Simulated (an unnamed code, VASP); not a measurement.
# MoS2 in two plane-wave programs, part 2 of 2

Aim: how closely do two programs agree when they are given the same cell, functional and k mesh? Of the first pair: The structure shown is the start of the unnamed-code relaxation below; VASP solves that cell, so the two are compared at the walk's first step.

VASP 6.6.1 and the unnamed code.

So far: The starting structure; the unnamed code: relaxation, PBE with D3(BJ); VASP: single point, PBE with D3(BJ), start cell, pair 1.

## 3. VASP: single point, PBE with D3(BJ), start cell, pair 1 (continued)

Level of this step: PBE with D3(BJ), no spin polarisation; plane waves and PAW (S, Mo_sv) (VASP).

Numbers of over 12 decimals in the logs are rounded to 6 here.

From OUTCAR (step 3):

```text
ion  position               nearest neighbor table
   1  0.333  0.667  0.000-   5 2.40   5 2.40   5 2.40
   2  0.333  0.667  0.253-   5 2.40   5 2.40   5 2.40
   3  0.000  0.000  0.500-   6 2.40   6 2.40   6 2.40
   4  0.000  0.000  0.753-   6 2.40   6 2.40   6 2.40
   5  0.000  0.000  0.126-   2 2.40   1 2.40   2 2.40   2 2.40   1 2.40   1 2.40
   6  0.333  0.667  0.626-   4 2.40   3 2.40   4 2.40   4 2.40   3 2.40   3 2.40

  LATTYP: Found a hexagonal cell.
 ALAT       =     3.1700000000
 C/A-ratio  =     3.8958990536

 Subroutine GETGRP returns: Found 24 space group operations
 (whereof  6 operations were pure point group operations)

The static configuration has the point symmetry C_3v.
 The point group associated with its full space group is D_6h.

 Found     20 irreducible k-points:

   k-points           NKPTS =     20   k-points in BZ     NKDIM =     20   number of bands    NBANDS=     32

   dimension x,y,z NGX =    24 NGY =   24 NGZ =   84
   dimension x,y,z NGXF=    48 NGYF=   48 NGZF=  168

   ENCUT  =  400.0 eV  29.40 Ry    5.42 a.u.   5.17  5.17 20.14*2*pi/ulx,y,z

   NELECT =      52.0000    total number of electrons

 k-points in reciprocal lattice and weights: Automatic mesh
   0.00000000  0.00000000  0.00000000       0.008
   0.12500000  0.00000000  0.00000000       0.047
   0.25000000  0.00000000  0.00000000       0.047
   0.37500000  0.00000000  0.00000000       0.047
   0.50000000  0.00000000  0.00000000       0.023
   0.12500000  0.12500000  0.00000000       0.047
   0.25000000  0.12500000  0.00000000       0.094
   0.37500000  0.12500000  0.00000000       0.094
   0.25000000  0.25000000  0.00000000       0.047
[...]
0.25000000  0.25000000  0.50000000       0.047
   0.37500000  0.25000000  0.50000000       0.047

 average (electrostatic) potential at core
       1 -84.5076       2 -84.5076       3 -84.5076       4 -84.5076       5 -74.7891
       6 -74.7891

 E-fermi :   7.9601

 k-point     1 :       0.0000    0.0000    0.0000
  band No.  band energies     occupation
    ...
     22       5.3090      2.00000
     23       5.3090      2.00000
     24       6.2500      2.00000
     25       6.3354      2.00000
     26       7.4567      2.00000
     27       9.5607      0.00000
     28       9.5607      0.00000
     29       9.5871      0.00000
     30       9.5872      0.00000
     31       9.7407      0.00000
    ...

 k-point     2 :       0.1250    0.0000    0.0000
  band No.  band energies     occupation
    ...
     22       4.9685      2.00000
     23       5.4320      2.00000
     24       6.3332      2.00000
     25       6.3956      2.00000
     26       7.0070      2.00000
     27       9.2542      0.00000
     28       9.3550      0.00000
     29       9.4786      0.00000
     30       9.5029      0.00000
     31       9.5800      0.00000
    ...

 k-point     3 :       0.2500    0.0000    0.0000
  band No.  band energies     occupation
    ...
     22       5.0353      2.00000
     23       5.1600      2.00000
     24       5.8439      2.00000
     25       5.9774      2.00000
     26       6.0974      2.00000
     27       8.6890      0.00000
     28       9.0661      0.00000
     29       9.2679      0.00000
     30       9.5127      0.00000
     31       9.5511      0.00000
    ...

 Edisp (eV)   -2.53337

  Total      -1.50086    -1.50086    -0.87263     0.00000    -0.00000     0.00000
  in kB     -22.37351   -22.37352   -13.00839     0.00000    -0.00000     0.00000
  external pressure =      -19.25 kB  Pullay stress =        0.00 kB

  energy-cutoff  :      400.00
  volume of cell :      107.48
      direct lattice vectors                 reciprocal lattice vectors
     3.170000000  0.000000000  0.000000000     0.315457413  0.182129391  0.000000000
    -1.585000000  2.745301000  0.000000000     0.000000000  0.364258783  0.000000000
     0.000000000  0.000000000 12.350000000     0.000000000  0.000000000  0.080971660

 POSITION                                       TOTAL-FORCE (eV/Angst)
 -----------------------------------------------------------------------------------
     -0.00000      1.83020      0.00000         0.000000     -0.000000     -0.026362
     -0.00000      1.83020      3.12000        -0.000000     -0.000000      0.026362
      0.00000      0.00000      6.17500         0.000000     -0.000000     -0.026362
      0.00000      0.00000      9.29500         0.000000     -0.000000      0.026362
      0.00000      0.00000      1.56000         0.000000      0.000000     -0.000000
     -0.00000      1.83020      7.73500        -0.000000      0.000000      0.000000
 -----------------------------------------------------------------------------------
    total drift:                                0.000000      0.001858      0.000027

  FREE ENERGIE OF THE ION-ELECTRON SYSTEM (eV)
  ---------------------------------------------------
  free  energy   TOTEN  =       -46.1460433796 eV

  energy  without entropy=      -46.1460433796  energy(sigma->0) =      -46.14604338

 total charge
# of ion       s       p       d       tot
------------------------------------------
    1        1.365   2.339   0.000   3.704
    2        1.365   2.339   0.000   3.704
    3        1.365   2.339   0.000   3.704
    4        1.365   2.339   0.000   3.704
    5        2.291   6.222   3.948  12.461
    6        2.291   6.222   3.948  12.461
--------------------------------------------------
tot         10.042  21.801   7.897  39.740

[... 3 further parts left out ...]
```

This run has no spin polarisation, so a moment on Mo, if there is one, isn't seen.

## 4. Side by side

Known differences besides the potentials themselves: fixed occupations in the unnamed code, narrow Gaussian smearing in VASP; the cutoff is 420 eV in the unnamed code and 400 eV in VASP. Total energies have different zeros and are not compared.

The largest component of a force difference here is 10 meV/Å.

## 5. The unnamed code: relaxation, PBE with D3(BJ)

This run makes the geometry at which the two programs are then compared. The cell compared in this pair holds 105.00 Å³, against 107.48 Å³ for the pair before.

The structure compared here is the end of the unnamed-code relaxation.

This is the run of step 2 again, met here at its other cell.

## 6. VASP: single point, PBE with D3(BJ), cell relaxed in part, pair 2

The same cell, functional and mesh now go to VASP, with its own data sets.

INCAR reads:

```
SYSTEM = MoS2
PREC = Accurate
ENCUT = 500
EDIFF = 1E-06
NELM = 120
ISMEAR = 0
SIGMA = 0.01
LREAL = .FALSE.
ALGO = Normal
GGA = PE
IVDW = 12
NBANDS = 32
LASPH = .TRUE.
LORBIT = 11
LWAVE = .FALSE.
LCHARG = .FALSE.
ISIF = 2
GGA_COMPAT = .FALSE.
EFERMI = MIDGAP
KPAR = 2
```

POSCAR reads:

```
MoS2
1.0
    3.1700000000      0.0000000000      0.0000000000
   -1.5850000000      2.7453005300      0.0000000000
    0.0000000000      0.0000000000     12.0652362821
S Mo
4 2
Direct
    0.3333333333      0.6666666667      0.9971136267
    0.3333333333      0.6666666667      0.2555179523
    0.0000000000      0.0000000000      0.4971136267
    0.0000000000      0.0000000000      0.7555179523
    0.0000000000      0.0000000000      0.1263157895
    0.3333333333      0.6666666667      0.6263157895
```

KPOINTS reads:

```
Automatic mesh
0
Gamma
8 8 2
0 0 0
```

The projector-augmented-wave data sets are S and Mo_sv (PBE family, release 64).

Started as:

```bash
mpirun -np 2 vasp_std
```

Output:

```text
[... set-up lines as in an earlier step ...]
 entering main loop
       N       E                     dE             d eps       ncg     rms          rms(c)
DAV:   1     0.440641320727E+03    0.44064E+03   -0.29174E+04  1440   0.150E+03
DAV:   2    -0.221985818523E+02   -0.46284E+03   -0.45176E+03  1560   0.386E+02
DAV:   3    -0.460284058074E+02   -0.23830E+02   -0.23644E+02  1664   0.774E+01
DAV:   4    -0.464932066024E+02   -0.46480E+00   -0.46371E+00  1584   0.108E+01
[...]
DAV:  13    -0.435661008999E+02   -0.49505E-05   -0.13883E-04  1656   0.614E-02    0.819E-03
DAV:  14    -0.435661036074E+02   -0.27075E-05   -0.10408E-05  1416   0.178E-02    0.142E-02
DAV:  15    -0.435661039885E+02   -0.38117E-06   -0.18487E-06  1288   0.781E-03
   1 F= -.46161536E+02 E0= -.46161536E+02  d E =0.000000E+00
```

From OUTCAR (step 6):

```text
 Edisp (eV)   -2.59543

  Total      -1.26485    -1.26485    -0.12086     0.00000     0.00000     0.00000
  in kB     -19.30028   -19.30028    -1.84427     0.00000     0.00000     0.00000
  external pressure =      -13.48 kB  Pullay stress =        0.00 kB

 POSITION                                       TOTAL-FORCE (eV/Angst)
 -----------------------------------------------------------------------------------
     -0.00000      1.83020     12.03041        -0.000000      0.000000      0.012256
     -0.00000      1.83020      3.08288        -0.000000     -0.000000     -0.012256
      0.00000      0.00000      5.99779         0.000000      0.000000      0.012256
      0.00000      0.00000      9.11550         0.000000      0.000000     -0.012256
      0.00000      0.00000      1.52403         0.000000      0.000000     -0.000000
     -0.00000      1.83020      7.55665         0.000000     -0.000000     -0.000000
 -----------------------------------------------------------------------------------
    total drift:                                0.000000     -0.000000     -0.000104

  FREE ENERGIE OF THE ION-ELECTRON SYSTEM (eV)
  ---------------------------------------------------
  free  energy   TOTEN  =       -46.1615363324 eV

  energy  without entropy=      -46.1615363324  energy(sigma->0) =      -46.16153633

[... 1 part as in an earlier step ...]

[... 2 further parts left out ...]
[key lines of the parts left out:]
E-fermi :   8.2951
```

The run ends at a pressure of -1.35 GPa, with forces up to 0.012 eV/Å.

## 7. Side by side

What differs besides the data sets and the points named for the pairs above, as far as they apply: the cutoff is 420 eV in the unnamed code and 500 eV in VASP; the unnamed code's pressure holds a Pulay correction, VASP's none. Total energies have different zeros and are not compared.

Both answers:

| quantity | unnamed code | VASP | difference |
| --- | --- | --- | --- |
| pressure (GPa) | -1.21 | -1.35 | +0.14 |
| gap on the k mesh (eV) | 0.863 | 0.879 | -0.017 |

The largest component of a force difference here is 13 meV/Å. A gap on the mesh is an upper bound, since the band edges may lie between its points.

## 8. Outcome

| Item | Value |
| --- | --- |
| r.m.s. force difference (single point, PBE with D3(BJ), start cell, pair 1) | 4.5 meV/Å |
| difference in gap on the k mesh (single point, PBE with D3(BJ), cell relaxed in part, pair 2) | -0.017 eV |
| r.m.s. force difference (single point, PBE with D3(BJ), cell relaxed in part, pair 2) | 6.2 meV/Å |

In words: The r.m.s. force difference is 6.2 meV/Å (single point, PBE with D3(BJ), cell relaxed in part, pair 2), within the 12 meV/Å picked in this series as the mark of a large difference. How closely two codes agree says nothing of how well the functional describes the real material.

[Lines on the potential files, build, host, timing and source positions are cut from VASP's logs without a mark.]

[Logs are printed without paths, hosts, clocks, repeated set-up lines and the standing remarks that a program may print on its own settings, such as how far it seeks lower states.]

[Hosts, paths, dates, database ids (printed as entryN), source tags and the programs' standing remarks are cut or masked in the printed files.]

[VASP runs that did not converge can be left out without a line of their own.]
